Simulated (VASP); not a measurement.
# NaTaO2 (Pmmm) in VASP: relaxation of cell and atoms with PBE

Aim: the relaxation of cell and atoms of NaTaO2 with PBE.

All numbers are computed with VASP 6.6.1; they aren't measurements. Logs are shortened: lines on timing, memory, paths and dates and some standing lists are left out, and cuts for length are marked.

### 1 The structure

Symmetry: Pmmm, No. 47, orthorhombic system. Conventional cell: a = 3.160 Å, b = 3.273 Å, c = 5.539 Å, α = 90.00°, β = 90.00°, γ = 90.00°. Na (site symmetry mmm) has 4 O at 2.13 Å as nearest neighbours. Ta (site symmetry mmm) has 4 O at 2.12 Å as nearest neighbours. O (site symmetry mm2) is surrounded by 2 Ta at 2.12 Å and 2 Na at 2.13 Å.

The cell was built by a generator and needn't be a form met in nature.

### 2 Relaxation of cell and atoms, PBE

INCAR reads:

```
SYSTEM = NaTaO2
ALGO     = Fast           ! electronic algorithm
EDIFF    = 1E-4           ! SCF threshold, eV
EDIFFG   = -0.08          ! ionic threshold
ENCUT    = 520            ! plane-wave cutoff, eV
GGA      = PE             ! functional
IBRION   = 2              ! ionic algorithm
ISIF     = 3              ! what is computed and relaxed
ISMEAR   = 0              ! smearing method
LASPH    = .TRUE.         ! aspherical terms in the spheres
LCHARG   = .FALSE.        ! write CHGCAR
LREAL    = .FALSE.        ! projectors in reciprocal space
LWAVE    = .FALSE.        ! write WAVECAR
NELM     = 60             ! most SCF steps
NSW      = 24             ! ionic steps
PREC     = Normal         ! precision mode
SIGMA    = 0.15           ! smearing width, eV
```

KPOINTS reads:

```
k-points
0
G
  5 5 3
  0 0 0
```

POSCAR reads:

```
NaTaO2
1.0
    3.1597883800      0.0000000000      0.0000000000
    0.0000000000      3.2727337300      0.0000000000
    0.0000000000      0.0000000000      5.5394135700
Na Ta O
1 1 2
Direct
    0.0000000000      0.0000000000      0.0000000000
    0.5000000000      0.5000000000      0.5000000000
    0.0000000000      0.5000000000      0.2452590000
    0.0000000000      0.5000000000      0.7547410000
```

Potentials or basis: VASP PAW PBE potentials, release 64 (Na_pv, Ta_pv, O).

Started as:

```console
> cat potpaw_PBE.64/Na_pv/POTCAR potpaw_PBE.64/Ta_pv/POTCAR potpaw_PBE.64/O/POTCAR > POTCAR
> mpirun -np 1 vasp_std > vasp.out
```

OUTCAR:

```text
SYSTEM = NaTaO2
   EDIFF = 1E-4
   EDIFFG = -0.08
   ENCUT = 520
   GGA = PE
   IBRION = 2
   ISIF = 3
   ISMEAR = 0
   LASPH = .TRUE.
   LREAL = .FALSE.
   NELM = 60
   NSW = 24
   PREC = Normal

 ion  position               nearest neighbor table
   1  0.000  0.000  0.000-   3 2.13   4 2.13   3 2.13   4 2.13
   2  0.500  0.500  0.500-   3 2.12   4 2.12   3 2.12   4 2.12
   3  0.000  0.500  0.245-   2 2.12   2 2.12   1 2.13   1 2.13
   4  0.000  0.500  0.755-   2 2.12   2 2.12   1 2.13   1 2.13

  LATTYP: Found a simple orthorhombic cell.
 ALAT       =     3.1597883800
 B/A-ratio  =     1.0357445931
 C/A-ratio  =     1.7530963798

  Lattice vectors:

 A1 = (   3.1597883800,   0.0000000000,   0.0000000000)
 A2 = (   0.0000000000,   3.2727337300,   0.0000000000)
 A3 = (   0.0000000000,   0.0000000000,   5.5394135700)

Analysis of symmetry for initial positions (statically):
=====================================================================
 Subroutine PRICEL returns:
 Original cell was already a primitive cell.

 Routine SETGRP: Setting up the symmetry group for a
 simple orthorhombic supercell.

 Subroutine GETGRP returns: Found  8 space group operations
 (whereof  8 operations were pure point group operations)
 out of a pool of  8 trial point group operations.

The static configuration has the point symmetry D_2h.

Analysis of symmetry for dynamics (positions and initial velocities):
=====================================================================
 Subroutine PRICEL returns:
 Original cell was already a primitive cell.

 Routine SETGRP: Setting up the symmetry group for a
 simple orthorhombic supercell.

 Subroutine GETGRP returns: Found  8 space group operations
 (whereof  8 operations were pure point group operations)
 out of a pool of  8 trial point group operations.

The dynamic configuration has the point symmetry D_2h.

 Subroutine INISYM returns: Found  8 space group operations
 (whereof  8 operations are pure point group operations),
 and found     1 'primitive' translations

----------------------------------------------------------------------------------------

                                     Primitive cell

  volume of cell :      57.2839

  direct lattice vectors                    reciprocal lattice vectors
     3.159788380  0.000000000  0.000000000     0.316476890  0.000000000  0.000000000
     0.000000000  3.272733730  0.000000000     0.000000000  0.305554953  0.000000000
     0.000000000  0.000000000  5.539413570     0.000000000  0.000000000  0.180524524

  length of vectors
     3.159788380  3.272733730  5.539413570     0.316476890  0.305554953  0.180524524

  position of ions in fractional coordinates (direct lattice)
     0.000000000  0.000000000  0.000000000
[... 64 lines left out ...]
   NGXF,Y,Z  is equivalent  to a cutoff of  18.94, 18.29, 19.21 a.u.
 SYSTEM =  NaTaO2
   PREC   = normal    normal or accurate (medium, high low for compatibility)
   ISTART =      0    job   : 0-new  1-cont  2-samecut
   ICHARG =      2    charge: 1-file 2-atom 10-const
   ISPIN  =      1    spin polarized calculation?
   LNONCOLLINEAR =      F non collinear calculations
   LSORBIT =      F    spin-orbit coupling
   LASPH  =      T    aspherical Exc in radial PAW
   ENCUT  =  520.0 eV  38.22 Ry    6.18 a.u.   5.88  6.09 10.30*2*pi/ulx,y,z
   NELM   =     60;   NELMIN=  2; NELMDL= -5     # of ELM steps
   EDIFF  = 0.1E-03   stopping-criterion for ELM
   LREAL  =      F    real-space projection
   EDIFFG = -.8E-01   stopping-criterion for IOM
   NSW    =     24    number of steps for IOM
   IBRION =      2    ionic relax: 0-MD 1-quasi-New 2-CG
   NFREE  =      1    steps in history (QN), initial steepest desc. (CG)
   ISIF   =      3    stress and relaxation
   ISYM   =      2    0-nonsym 1-usesym 2-fastsym
   POTIM  = 0.5000    time-step for ionic-motion
   TEBEG  =    0.0;   TEEND  =   0.0 temperature during run
   PSTRESS=    0.0 pullay stress
   NELECT =      30.0000    total number of electrons
   NUPDOWN=      -1.0000    fix difference up-down
   EMIN   =  10.00;   EMAX   =-10.00  energy-range for DOS
   EFERMI =   0.00;   METHOD = LEGACY
   ISMEAR =     0;   SIGMA  =   0.15  broadening in eV -4-tet -1-fermi 0-gaus
   EFERMI_NEDOS =   21; number of points for ismear=-14 and -15
   IALGO  =     68    algorithm
   IMIX   =      4    mixing-type and parameters
     AMIX     =   0.40;   BMIX     =  1.00
     AMIX_MAG =   1.60;   BMIX_MAG =  1.00
  volume/ion in A,a.u.               =      14.32        96.64
  Fermi-wavevector in a.u.,A,eV,Ry     =   1.319586  2.493656 23.691930  1.741308
  Thomas-Fermi vector in A             =   2.449474
   LORBIT       =      0    0 simple, 1 ext, 2 COOP (PROOUT), +10 PAW based schemes
   GGA     = PE    functional components
   LHFCALC =     F    Hartree Fock is set to
   AEXX    =    0.0000 exact exchange contribution
   IVDW    =     0    specifies the selected vdW correction
   LEPSILON=     F    determine dielectric tensor
   LRPA    =     F    only Hartree local field effects (RPA)
 conjugate gradient relaxation of ions
 non-spin polarized calculation
 RMM-DIIS sequential band-by-band and
 Gauss-broadening in eV      SIGMA  =   0.15
  energy-cutoff  :      520.00
  volume of cell :       57.28
 maximum number of plane-waves:      1556
   NGX = 11   NGY = 13   NGZ = 21

--------------------------------------- Ionic step        1  -------------------------------------------

 number of electron      29.9999994 magnetization

 Free energy of the ion-electron system (eV)
  ---------------------------------------------------
  ext. energy  EPLUGINS =         0.00000000
  ---------------------------------------------------
  free energy    TOTEN  =       -30.03147749 eV

  energy without entropy =      -29.98851356  energy(sigma->0) =      -30.00999553

 E-fermi :   4.2454     XC(G=0): -10.1236

 val. band max:        4.2290301518   @ k =   0.2000   0.4000   0.0000
 cond. band min:       4.2683532885   @ k =   0.4000   0.2000   0.3333
 fundamental gap:      0.0393231368
 Fermi energy:         4.2453781956
[... 895 lines left out ...]
      6     -19.4868      2.00000
[... 11 lines left out ...]
     18       7.4423      0.00000
     19       9.6035      0.00000

[... ionic steps 4 to 10 ...]

--------------------------------------- Ionic step       11  -------------------------------------------

 number of electron      30.0000009 magnetization

------------------------ aborting loop because EDIFF is reached ----------------------------------------
[... 71 lines left out ...]
--------------------------------------- Ionic step       13  -------------------------------------------

 number of electron      29.9999997 magnetization

 Free energy of the ion-electron system (eV)
  ---------------------------------------------------
  ext. energy  EPLUGINS =         0.00000000
  ---------------------------------------------------
  free energy    TOTEN  =       -30.69979369 eV

  energy without entropy =      -30.66534182  energy(sigma->0) =      -30.68256775

 E-fermi :   4.8299     XC(G=0):  -9.9548

 val. band max:        4.7902081943   @ k =   0.4000   0.2000   0.0000
 cond. band min:       4.8828925758   @ k =   0.2000   0.4000   0.3333
 fundamental gap:      0.0926843815
 Fermi energy:         4.8299454032
[... 425 lines left out ...]
  FREE ENERGIE OF THE ION-ELECTRON SYSTEM (eV)
  ---------------------------------------------------
  free  energy   TOTEN  =       -30.6997936920 eV

  energy  without entropy=      -30.6653418178  energy(sigma->0) =      -30.68256775

 reached required accuracy - stopping structural energy minimisation
```

Run time: 46 s. Hardware: 1 thread of Intel Xeon Platinum 8488C (Sapphire Rapids), shared host; peak memory 0.14 GiB.

Results:

```
Free energy                            : -30.6998 eV
Relaxed volume                         : 14.55 Å³/atom
Relaxed cell                           : a = 3.105 Å, b = 3.185 Å, c = 5.884 Å, α = 90.00°, β = 90.00°, γ = 90.00°
Space group after relaxing (to 0.05 Å) : Pmmm (No. 47)
Energy gained by relaxing              : 167.1 meV/atom
Ionic steps                            : 13
Pressure after relaxing                : -0.3 GPa
Largest force after relaxing           : 0.058 eV/Å
Band gap on the k mesh                 : none (metal or under the smearing width)
```

Forces in eV/Å, atoms in the order of the input:
```
Na   0.000  0.000  0.000
Ta   0.000  0.000  0.000
O    0.000  0.000 -0.058
O    0.000  0.000  0.058
```

Stress tensor (GPa, compression positive):
```
-0.64  0.00  0.00
 0.00 -0.21  0.00
 0.00  0.00 -0.05
```

Step by step:
| step | energy change (eV) | largest force (eV/Å) | pressure (GPa) | volume (Å³) |
| --- | --- | --- | --- | --- |
| 1 | 0.0000 | 3.3197 | -7.06 | 57.28 |
| 2 | 0.3213 | 3.6632 | 32.26 | 52.04 |
| 3 | -0.4580 | 0.8902 | 5.44 | 54.84 |
| 4 | -0.4584 | 0.8231 | 6.10 | 54.77 |
| 5 | -0.6073 | 0.3935 | 0.81 | 57.94 |
| 6 | -0.6272 | 0.1725 | -1.45 | 59.98 |
| 7 | -0.6501 | 0.0921 | -0.38 | 59.33 |
| 8 | -0.6560 | 0.2390 | -0.01 | 58.99 |
| 9 | -0.6538 | 0.5531 | 1.69 | 58.29 |
| 10 | -0.6574 | 0.3892 | 0.86 | 58.69 |
| 11 | -0.6644 | 0.0009 | -0.98 | 58.70 |
| 12 | -0.6650 | 0.0735 | -0.90 | 58.70 |
| 13 | -0.6683 | 0.0578 | -0.30 | 58.20 |

Final structure:
```xyz
4
Lattice="3.1052 0.0000 0.0000 0.0000 3.1851 0.0000 0.0000 0.0000 5.8844" Properties=species:S:1:pos:R:3 pbc="T T T"
Na    3.1052    0.0000    0.0000
Ta    1.5526    1.5926    2.9422
O     0.0000    1.5926    1.6478
O     0.0000    1.5926    4.2366
```

Levels at points of the mesh, in eV from the Fermi level:
```tsv
k point	band 13	band 14	band 15	band 16	band 17	band 18
(0.00, 0.00, 0.00)	-4.78	-4.58	-4.46	-0.07	0.97	1.73
```

Caveat: the k mesh is coarse (spacing up to 0.40 Å⁻¹), so the values aren't converged; the relaxation stopped at a loose force limit of 0.08 eV/Å, so its end isn't a converged minimum. The run has no spin-orbit coupling, so splittings on Ta are missing.
